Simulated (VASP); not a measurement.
VASP ran on this input.

### POSCAR
```
Ni3Si
1
    3.5802000000     0.0000000000     0.0000000000
    0.0000000000     3.5802000000     0.0000000000
    0.0000000000     0.0000000000     3.5802000000
Si Ni
1 3
Direct
  0.0335176806   0.0139657002   0.0000000000
  0.0000000000   0.5000000000   0.5000000000
  0.5000000000   0.0000000000   0.5000000000
  0.5000000000   0.5000000000   0.0000000000
```

### INCAR
```
SYSTEM = Ni3Si
PREC = Accurate
ENCUT = 400
EDIFF = 1E-6
NELM = 100
ALGO = Normal
LREAL = .FALSE.
LASPH = .TRUE.
ISMEAR = 1
SIGMA = 0.1
GGA = PE
LMAXMIX = 4
LWAVE = .FALSE.
LCHARG = .FALSE.
ISIF = 2
IBRION = 2
NSW = 0
EDIFFG = -0.01
```

KPOINTS:
```
Automatic mesh
0
Gamma
7 7 7
0 0 0
```

POTCAR, in this order: Si Ni (PBE.64 set). Program: vasp_std.

The resulting files:

**standard output**
```
 POSCAR found type information on POSCAR SiNi
 POSCAR found :  2 types and       4 ions
 Reading from existing POTCAR
 Reading from existing POTCAR
 LDA part: xc-table for (Slater+PW92), standard interpolation
 POSCAR, INCAR and KPOINTS ok, starting setup
 WAVECAR not read
 entering main loop
       N       E                     dE             d eps       ncg     rms          rms(c)
DAV:   1     0.177441647619E+03    0.17744E+03   -0.13330E+04  4208   0.175E+03
DAV:   2    -0.175659174970E+02   -0.19501E+03   -0.18787E+03  4200   0.340E+02
DAV:   3    -0.269310342598E+02   -0.93651E+01   -0.89996E+01  4608   0.982E+01
DAV:   4    -0.271589884754E+02   -0.22795E+00   -0.22695E+00  4836   0.136E+01
DAV:   5    -0.271675091232E+02   -0.85206E-02   -0.85164E-02  4985   0.249E+00    0.184E+01
DAV:   6    -0.275438838938E+02   -0.37637E+00   -0.58387E+01  4741   0.123E+02    0.183E+01
DAV:   7    -0.235922944504E+02    0.39516E+01   -0.17126E+01  4718   0.688E+01    0.359E+00
DAV:   8    -0.236235615973E+02   -0.31267E-01   -0.91563E-01  6056   0.161E+01    0.301E+00
DAV:   9    -0.235824805195E+02    0.41081E-01   -0.28332E-01  5654   0.200E+01    0.189E+00
DAV:  10    -0.235552850354E+02    0.27195E-01   -0.58834E-02  5762   0.771E+00    0.471E-01
DAV:  11    -0.235551310700E+02    0.15397E-03   -0.97749E-03  6214   0.222E+00    0.450E-01
DAV:  12    -0.235536764115E+02    0.14547E-02   -0.40155E-03  5980   0.221E+00    0.118E-01
DAV:  13    -0.235536741476E+02    0.22639E-05   -0.45485E-04  6205   0.492E-01    0.335E-02
DAV:  14    -0.235536678690E+02    0.62786E-05   -0.40605E-05  4635   0.815E-02    0.127E-02
DAV:  15    -0.235536647179E+02    0.31511E-05   -0.41836E-06  4776   0.305E-02    0.414E-03
DAV:  16    -0.235536644881E+02    0.22983E-06   -0.10845E-06  2400   0.127E-02
   1 F= -.23553664E+02 E0= -.23554961E+02  d E =0.389087E-02
```

**OUTCAR**
```
------------------------ aborting loop because EDIFF is reached ----------------------------------------
  FORCE on cell =-STRESS in cart. coord.  units (eV):
  Direction    XX          YY          ZZ          XY          YZ          ZX
  --------------------------------------------------------------------------------------
  Total       -3.1648218     -3.2358335     -3.2536966      0.1155810      0.0000000      0.0000000
  in kB     -110.4938167   -112.9730576   -113.5967151      4.0352926      0.0000000      0.0000000
  external PRESSURE =    -112.3545298 kB  Pullay stress =       0.0000000 kB
  volume of cell :       45.89
      direct lattice vectors                 reciprocal lattice vectors
     3.580200000  0.000000000  0.000000000     0.279314005  0.000000000  0.000000000
     0.000000000  3.580200000  0.000000000     0.000000000  0.279314005  0.000000000
     0.000000000  0.000000000  3.580200000     0.000000000  0.000000000  0.279314005
 POSITION                                       TOTAL-FORCE (eV/Angst)
 -----------------------------------------------------------------------------------
      0.12000      0.05000      0.00000        -0.431614     -0.185740      0.000000
      0.00000      1.79010      1.79010        -0.025932      0.088297      0.000000
      1.79010      0.00000      1.79010         0.224325     -0.012033      0.000000
      1.79010      1.79010      0.00000         0.233221      0.109476      0.000000
 -----------------------------------------------------------------------------------
    total drift:                               -0.000032     -0.000009     -0.000000
  FREE ENERGIE OF THE ION-ELECTRON SYSTEM (eV)
  ---------------------------------------------------
  free  energy   TOTEN  =       -23.5536644881 eV

  energy  without entropy=      -23.5575553548  energy(sigma->0) =      -23.55496144
```
(Selected blocks of OUTCAR.)

Problem. The run ends quietly. Is anything wrong with it?

Solution. The cause: NSW = 0, so the ions never move. The run ends without an error. Against the sound run, the energy per atom (σ→0) goes up by 0.007 eV/atom; the pressure rises by 0.71 GPa; the largest force rises by 0.460 eV/Å. To mend it, set NSW = 40.

The mended run (PBE GGA, plane waves, VASP's PBE PAW potentials (set 64)) converges, and its OSZICAR ends with
```
   5 F= -.23583188E+02 E0= -.23584524E+02  d E =-.839527E-02
```

The compound is Ni3Si in the L1_2 structure. The cell was not relaxed at this level, atoms are displaced from their ideal sites. The run is not spin-polarised, so no magnetic state was tried.
